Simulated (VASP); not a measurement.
# ReTc (P4/mmm) in VASP: relaxation of cell and atoms with r2SCAN

Aim: the relaxation of cell and atoms of ReTc with r2SCAN.

All numbers are computed with VASP 6.6.1; they aren't measurements. Logs are shortened: lines on timing, memory, paths and dates and some standing lists are left out, and cuts for length are marked.

**1. The cell of the first run**

The structure is tetragonal, space group P4/mmm (No. 123). The conventional cell has a = 2.738 Å, b = 2.738 Å, c = 3.883 Å, α = 90.00°, β = 90.00°, γ = 90.00°. Within 3.6 Å of Tc (site symmetry 4/mmm) lie 4 Tc at 2.74 Å and 8 Re at 2.74 Å. Within 3.6 Å of Re (site symmetry 4/mmm) lie 4 Re at 2.74 Å and 8 Tc at 2.74 Å.

**2. Relaxation of cell and atoms, r2SCAN**

POSCAR reads:

```
ReTc
1.0
    3.8827869032      0.0000000000      0.0000000000
    0.0000000000      3.8721901934      0.0000000000
    0.0000000000      0.0000000000      3.8721901934
Tc Re
2 2
Direct
    0.0000000000      0.0000000000      0.0000000000
    0.0000000000      0.5000000000      0.5000000000
    0.5000000000      0.0000000000      0.5000000000
    0.5000000000      0.5000000000      0.0000000000
```

INCAR.step1 reads:

```
PREC     = Accurate       # precision mode
ENCUT    = 600            # plane-wave cutoff, eV
ISMEAR   = 0              # smearing method
SIGMA    = 0.05           # smearing width, eV
LREAL    = F              # projectors in reciprocal space
LASPH    = T              # aspherical terms in the spheres
NELM     = 100            # most SCF steps
GGA      = PE             # functional
ALGO     = Normal         # electronic algorithm
EDIFF    = 1E-4           # SCF threshold, eV
LWAVE    = T              # write WAVECAR
LCHARG   = F              # write CHGCAR
```

INCAR.step2 reads:

```
PREC     = Accurate       # precision mode
ENCUT    = 600            # plane-wave cutoff, eV
EDIFF    = 1E-7           # SCF threshold, eV
ISMEAR   = 0              # smearing method
SIGMA    = 0.05           # smearing width, eV
LREAL    = F              # projectors in reciprocal space
LASPH    = T              # aspherical terms in the spheres
NELM     = 100            # most SCF steps
ALGO     = Normal         # electronic algorithm
ISIF     = 3              # what is computed and relaxed
LWAVE    = F              # write WAVECAR
LCHARG   = F              # write CHGCAR
METAGGA  = R2SCAN         # meta-GGA
LMIXTAU  = T            
IBRION   = 2              # ionic algorithm
NSW      = 80             # ionic steps
EDIFFG   = -0.01          # ionic threshold
ISTART   = 1
```

KPOINTS reads:

```
regular mesh
0
Gamma
  5 5 5
```

Potentials or basis: VASP PAW PBE potentials, release 64 (Tc_pv, Re).

Run with:

```console
$ cat potpaw_PBE.64/Tc_pv/POTCAR potpaw_PBE.64/Re/POTCAR > POTCAR
$ cp INCAR.step1 INCAR
$ mpirun -np 1 vasp_std > vasp.out
$ cp INCAR.step2 INCAR
$ mpirun -np 1 vasp_std > vasp.out
```

OUTCAR:

```text
PREC = Accurate
   ENCUT = 600
   EDIFF = 1E-7
   ISMEAR = 0
   LREAL = F
   LASPH = T
   NELM = 100
   ISIF = 3
   METAGGA = R2SCAN
   IBRION = 2
   NSW = 80
   EDIFFG = -0.01
   ISTART = 1

 ion  position               nearest neighbor table
   1  0.000  0.000  0.000-   2 2.74   2 2.74   2 2.74   2 2.74   3 2.74   4 2.74   4 2.74   3 2.74
                             3 2.74   4 2.74   3 2.74   4 2.74
   2  0.000  0.500  0.500-   1 2.74   1 2.74   1 2.74   1 2.74   4 2.74   4 2.74   3 2.74   3 2.74
                             3 2.74   4 2.74   4 2.74   3 2.74
   3  0.500  0.000  0.500-   4 2.74   4 2.74   4 2.74   4 2.74   2 2.74   2 2.74   1 2.74   1 2.74
                             1 2.74   2 2.74   1 2.74   2 2.74
   4  0.500  0.500  0.000-   3 2.74   3 2.74   3 2.74   3 2.74   2 2.74   1 2.74   1 2.74   2 2.74
                             1 2.74   2 2.74   2 2.74   1 2.74

  LATTYP: Found a simple tetragonal cell.
 ALAT       =     3.8721901934
 C/A-ratio  =     1.0027366191

  Lattice vectors:

 A1 = (   0.0000000000,   3.8721901934,   0.0000000000)
 A2 = (   0.0000000000,   0.0000000000,   3.8721901934)
 A3 = (   3.8827869032,   0.0000000000,   0.0000000000)

Analysis of symmetry for initial positions (statically):
=====================================================================
 Subroutine PRICEL returns following result:

  LATTYP: Found a simple tetragonal cell.
 ALAT       =     2.7380519438
 C/A-ratio  =     1.4180837263

  Lattice vectors:

 A1 = (   0.0000000000,   1.9360950967,  -1.9360950967)
 A2 = (   0.0000000000,   1.9360950967,   1.9360950967)
 A3 = (   3.8827869032,   0.0000000000,   0.0000000000)

   2 primitive cells build up your supercell.

 Routine SETGRP: Setting up the symmetry group for a
 simple tetragonal supercell.

 Subroutine GETGRP returns: Found 16 space group operations
 (whereof 16 operations were pure point group operations)
 out of a pool of 16 trial point group operations.

The static configuration has the point symmetry D_4h.

Analysis of symmetry for dynamics (positions and initial velocities):
=====================================================================
 Subroutine PRICEL returns following result:

  LATTYP: Found a simple tetragonal cell.
 ALAT       =     2.7380519438
 C/A-ratio  =     1.4180837263

  Lattice vectors:

 A1 = (   0.0000000000,   1.9360950967,  -1.9360950967)
 A2 = (   0.0000000000,   1.9360950967,   1.9360950967)
 A3 = (   3.8827869032,   0.0000000000,   0.0000000000)

   2 primitive cells build up your supercell.

 Routine SETGRP: Setting up the symmetry group for a
 simple tetragonal supercell.

 Subroutine GETGRP returns: Found 16 space group operations
 (whereof 16 operations were pure point group operations)
 out of a pool of 16 trial point group operations.

The dynamic configuration has the point symmetry D_4h.

 Subroutine INISYM returns: Found 16 space group operations
 (whereof 16 operations are pure point group operations),
 and found     2 'primitive' translations

----------------------------------------------------------------------------------------

                                     Primitive cell

  volume of cell :      29.1090

  direct lattice vectors                    reciprocal lattice vectors
     0.000000000  1.936095097 -1.936095097     0.000000000  0.258251777 -0.258251777
     0.000000000  1.936095097  1.936095097     0.000000000  0.258251777  0.258251777
     3.882786903  0.000000000  0.000000000     0.257546969  0.000000000  0.000000000

  length of vectors
     2.738051944  2.738051944  3.882786903     0.365223166  0.365223166  0.257546969

  position of ions in fractional coordinates (direct lattice)
     0.000000000  0.000000000  0.000000000
     0.500000000  0.500000000  0.500000000

  ion indices of the primitive-cell ions
   primitive index   ion index
                 1           1
                 2           3

----------------------------------------------------------------------------------------

 KPOINTS: regular mesh

Automatic generation of k-mesh.
 Grid dimensions read from file:
 generate k-points for:    5    5    5

 Generating k-lattice:

  Cartesian coordinates                     Fractional coordinates (reciprocal lattice)
     0.051509394  0.000000000  0.000000000     0.200000000  0.000000000  0.000000000
     0.000000000  0.051650355  0.000000000     0.000000000  0.200000000  0.000000000
     0.000000000  0.000000000  0.051650355     0.000000000  0.000000000  0.200000000

  Length of vectors
     0.051509394  0.051650355  0.051650355

  Shift w.r.t. Gamma in fractional coordinates (k-lattice)
     0.000000000  0.000000000  0.000000000

 Subroutine IBZKPT returns following result:
 ===========================================

 Found     18 irreducible k-points:

 Following reciprocal coordinates:
            Coordinates               Weight
  0.000000  0.000000  0.000000      1.000000
  0.200000  0.000000  0.000000      2.000000
  0.400000  0.000000  0.000000      2.000000
  0.000000  0.200000  0.000000      4.000000
  0.200000  0.200000  0.000000      8.000000
  0.400000  0.200000  0.000000      8.000000
[... 10 lines left out ...]
  0.200000  0.400000  0.400000      8.000000
  0.400000  0.400000  0.400000      8.000000
   k-points           NKPTS =     18   k-points in BZ     NKDIM =     18   number of bands    NBANDS=     24
   number of dos      NEDOS =    301   number of ions     NIONS =      4
   total plane-waves  NPLWV =  32768
   dimension x,y,z NGX =    32 NGY =   32 NGZ =   32
   dimension x,y,z NGXF=    64 NGYF=   64 NGZF=   64
   ions per type =               2   2
   NGX,Y,Z   is equivalent  to a cutoff of  13.70, 13.74, 13.74 a.u.
   NGXF,Y,Z  is equivalent  to a cutoff of  27.40, 27.48, 27.48 a.u.
 SYSTEM =  unknown system
   PREC   = accura    normal or accurate (medium, high low for compatibility)
   ISTART =      1    job   : 0-new  1-cont  2-samecut
   ICHARG =      0    charge: 1-file 2-atom 10-const
   ISPIN  =      1    spin polarized calculation?
   LNONCOLLINEAR =      F non collinear calculations
   LSORBIT =      F    spin-orbit coupling
   LASPH  =      T    aspherical Exc in radial PAW
   ENCUT  =  600.0 eV  44.10 Ry    6.64 a.u.   7.75  7.73  7.73*2*pi/ulx,y,z
   NELM   =    100;   NELMIN=  2; NELMDL=  0     # of ELM steps
   EDIFF  = 0.1E-06   stopping-criterion for ELM
   LREAL  =      F    real-space projection
   EDIFFG = -.1E-01   stopping-criterion for IOM
   NSW    =     80    number of steps for IOM
   IBRION =      2    ionic relax: 0-MD 1-quasi-New 2-CG
   NFREE  =      1    steps in history (QN), initial steepest desc. (CG)
   ISIF   =      3    stress and relaxation
   ISYM   =      2    0-nonsym 1-usesym 2-fastsym
   POTIM  = 0.5000    time-step for ionic-motion
   TEBEG  =    0.0;   TEEND  =   0.0 temperature during run
   PSTRESS=    0.0 pullay stress
   NELECT =      40.0000    total number of electrons
   NUPDOWN=      -1.0000    fix difference up-down
   EMIN   =  10.00;   EMAX   =-10.00  energy-range for DOS
   EFERMI =   0.00;   METHOD = LEGACY
   ISMEAR =     0;   SIGMA  =   0.05  broadening in eV -4-tet -1-fermi 0-gaus
   EFERMI_NEDOS =   21; number of points for ismear=-14 and -15
   IALGO  =     38    algorithm
   IMIX   =      4    mixing-type and parameters
     AMIX     =   0.40;   BMIX     =  1.00
     AMIX_MAG =   1.60;   BMIX_MAG =  1.00
  volume/ion in A,a.u.               =      14.55        98.22
  Fermi-wavevector in a.u.,A,eV,Ry     =   1.444583  2.729866 28.392913  2.086820
  Thomas-Fermi vector in A             =   2.562862
   LORBIT       =      0    0 simple, 1 ext, 2 COOP (PROOUT), +10 PAW based schemes
   METAGGA = R2SCAN    functional components
   LHFCALC =     F    Hartree Fock is set to
   AEXX    =    0.0000 exact exchange contribution
   IVDW    =     0    specifies the selected vdW correction
   LEPSILON=     F    determine dielectric tensor
   LRPA    =     F    only Hartree local field effects (RPA)
 conjugate gradient relaxation of ions
 non-spin polarized calculation
 Gauss-broadening in eV      SIGMA  =   0.05
  energy-cutoff  :      600.00
  volume of cell :       58.22
 maximum number of plane-waves:      1955
 NGX is ok and might be reduce to    32
   NGX = 15   NGY = 15   NGZ = 15

--------------------------------------- Ionic step        1  -------------------------------------------

 number of electron      40.0000002 magnetization

 Free energy of the ion-electron system (eV)
  ---------------------------------------------------
  ext. energy  EPLUGINS =         0.00000000
  ---------------------------------------------------
  free energy    TOTEN  =      -156.58719241 eV

  energy without entropy =     -156.58241627  energy(sigma->0) =     -156.58480434

------------------------ aborting loop because EDIFF is reached ----------------------------------------

  FORCE on cell =-STRESS in cart. coord.  units (eV):
  Direction    XX          YY          ZZ          XY          YZ          ZX
  --------------------------------------------------------------------------------------
  -------------------------------------------------------------------------------------
  Total        0.2307349      0.1747851      0.1747851      0.0000000      0.0000000      0.0000000
  in kB        6.3499011      4.8101444      4.8101444      0.0000000      0.0000000      0.0000000
  external PRESSURE =       5.3233966 kB  Pullay stress =       0.0000000 kB
[... 61 lines left out ...]
  energy  without entropy=     -156.5803965455  energy(sigma->0) =     -156.58283465

--------------------------------------- Ionic step        3  -------------------------------------------

 number of electron      40.0000002 magnetization

 Free energy of the ion-electron system (eV)
  ---------------------------------------------------
  ext. energy  EPLUGINS =         0.00000000
  ---------------------------------------------------
  free energy    TOTEN  =      -156.58732471 eV

  energy without entropy =     -156.58252775  energy(sigma->0) =     -156.58492623

 E-fermi :  10.2552     XC(G=0): -15.0397

 val. band max:       10.2471533761   @ k =   0.4000   0.4000   0.0000
 cond. band min:      10.2800187498   @ k =   0.4000   0.2000   0.2000
 fundamental gap:      0.0328653737
 Fermi energy:        10.2552290378

 k-point     1 :       0.0000    0.0000    0.0000
  band No.  band energies     occupation
      1     -30.2374      2.00000
      2     -30.2374      2.00000
      3     -29.9994      2.00000
      4     -29.8576      2.00000
      5     -29.6217      2.00000
      6     -29.6217      2.00000
[... 506 lines left out ...]
  FREE ENERGIE OF THE ION-ELECTRON SYSTEM (eV)
  ---------------------------------------------------
  free  energy   TOTEN  =      -156.5873247143 eV

  energy  without entropy=     -156.5825277452  energy(sigma->0) =     -156.58492623

 reached required accuracy - stopping structural energy minimisation
```

Run time: 2.1 min. Hardware: 1 thread of Intel Xeon 6975P-C (Granite Rapids), shared host; peak memory 0.2 GiB.

What came out:

* Free energy: -156.5873 eV
* Relaxed volume: 14.58 Å³/atom
* Relaxed cell: a = 3.885 Å, b = 3.874 Å, c = 3.874 Å, α = 90.00°, β = 90.00°, γ = 90.00°
* Space group after relaxing (to 0.05 Å): P4/mmm (No. 123)
* Energy gained by relaxing: 0.0 meV/atom
* Ionic steps: 3
* Pressure after relaxing: 0.0 GPa
* Band gap on the k mesh: zero (band 20 reaches 13.62 eV, above the bottom of band 21 at 9.41 eV)

The path:
| step | energy change (eV) | largest force (eV/Å) | pressure (GPa) | volume (Å³) |
| --- | --- | --- | --- | --- |
| 1 | 0.0000 | 0.0000 | 0.53 | 58.22 |
| 2 | 0.0019 | 0.0000 | -1.98 | 58.63 |
| 3 | -0.0001 | 0.0000 | 0.01 | 58.30 |

Final structure:
```
Tc Re
1.0
     3.88498    0.00000    0.00000
     0.00000    3.87385    0.00000
     0.00000    0.00000    3.87385
Tc Re
2 2
Cartesian
  0.0000 0.0000 0.0000
  0.0000 1.9369 1.9369
  1.9425 0.0000 1.9369
  1.9425 1.9369 0.0000
```

Caveat: the PAW data sets were made with another functional, which shifts forces and pressure a little; spin-orbit coupling is left out, which moves the levels of the heavy elements.
